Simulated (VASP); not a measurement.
Computed with AM05 GGA, VASP's PBE PAW potentials (set 64) (plane waves; VASP).

Input for VASP

File POSCAR:
```
IrO2
1
    4.4870099398     0.0000000000     0.0000000000
    0.0000000000     4.4870099398     0.0000000000
    0.0000000000     0.0000000000     3.1549862974
Ir O
2 4
Direct
  0.0000000000   0.0000000000   0.0000000000
  0.5000000000   0.5000000000   0.5000000000
  0.3085313458   0.3085313458   0.0000000000
  0.8085313458   0.1914686542   0.5000000000
  0.1914686542   0.8085313458   0.5000000000
  0.6914686542   0.6914686542   0.0000000000
```

INCAR:
```
ENCUT = 520   ! plane-wave cut-off (eV)
NEDOS = 601   ! DOS grid
LWAVE = .FALSE.
LEFG = .TRUE.
PREC = Accurate
LCHARG = .TRUE.
LMAXMIX = 6
EDIFF = 1E-7   ! SCF stop (eV)
LREAL = .FALSE.   ! projection in real space or not
ISMEAR = -5
SYSTEM = IrO2
ALGO = Normal
NELM = 100
ISIF = 2   ! forces and stress, cell fixed
LORBIT = 11   ! lm-projected
LASPH = .TRUE.   ! aspherical one-centre terms
GGA = AM   ! AM05
```

### KPOINTS
```
Automatic mesh
0
Gamma
8 8 11
0 0 0
```

POTCAR, in this order: Ir O (PBE.64 set). Program: vasp_std.

For a metal the tetrahedron method with Blöchl corrections gives inexact stress and forces. Unless said otherwise, spin-orbit coupling is left out, though it shifts the bands of the heavy elements here.

Task: What does the run give for the energy per atom (σ→0), band gap (on the k-mesh)?

Result: 
```json
{
  "energy per atom (σ→0)": "-7.369 eV/atom",
  "band gap (on the k-mesh)": "none (metal, semimetal or under 0.01 eV)"
}
```

**OSZICAR**
```
...
DAV:   9    -0.442146781210E+02    0.31592E-02   -0.29730E-02  5402   0.129E+00    0.401E-01
DAV:  10    -0.442131112782E+02    0.15668E-02   -0.63396E-03  6067   0.946E-01    0.148E-01
DAV:  11    -0.442130666627E+02    0.44615E-04   -0.13863E-03  5523   0.280E-01    0.613E-02
DAV:  12    -0.442130543496E+02    0.12313E-04   -0.12615E-04  6677   0.133E-01    0.202E-02
DAV:  13    -0.442130560110E+02   -0.16615E-05   -0.13481E-05  5270   0.277E-02    0.392E-03
DAV:  14    -0.442130563210E+02   -0.30997E-06   -0.80525E-07  5860   0.880E-03    0.124E-03
DAV:  15    -0.442130563157E+02    0.52696E-08   -0.28027E-08  3076   0.144E-03
   1 F= -.44213056E+02 E0= -.44213056E+02  d E =0.000000E+00
```

The compound is IrO2 in the rutile structure. It was relaxed first.
